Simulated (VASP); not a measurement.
Data:

```
CELL_PARAMETERS angstrom
      0.00000     2.96893     2.96893
      2.96893     0.00000     2.96893
      2.96893     2.96893     0.00000
ATOMIC_POSITIONS crystal
  Mg 0.00000 0.00000 0.00000
  Se 0.25000 0.25000 0.25000
```

Computed with PBEsol GGA, VASP's PBE PAW potentials (set 64) (plane waves; VASP). Numerical set-up: 530 eV cut-off, 7×7×7 Γ-centred mesh, Gaussian smearing of 0.050 eV, potentials Mg Se.

**Question.** Give the elastic stiffness tensor with the ions relaxed (GPa, in the frame of the cell).

**Answer.** 
|  | xx | yy | zz | yz | xz | xy |
|---|---|---|---|---|---|---|
| xx | 59.0 | 42.3 | 42.3 | 0.0 | 0.0 | 0.0 |
| yy | 42.3 | 59.0 | 42.3 | 0.0 | 0.0 | 0.0 |
| zz | 42.3 | 42.3 | 59.0 | 0.0 | 0.0 | 0.0 |
| yz | 0.0 | 0.0 | 0.0 | 22.4 | 0.0 | 0.0 |
| xz | 0.0 | 0.0 | 0.0 | 0.0 | 22.4 | 0.0 |
| xy | 0.0 | 0.0 | 0.0 | 0.0 | 0.0 | 22.4 |

**Question.** Predict the Hill bulk modulus, Hill shear modulus, Young's modulus, Poisson's ratio.

**Answer.** 
* **Hill bulk modulus**: 47.8 GPa
* **Hill shear modulus**: 15.1 GPa
* **Young's modulus**: 41.0 GPa
* **Poisson's ratio**: 0.357

The structure comes from a computed database's MgSe entry (F-43m); how it stands against other phases isn't given here. At this level the cell is almost free of stress (pressure about -0.02 GPa).
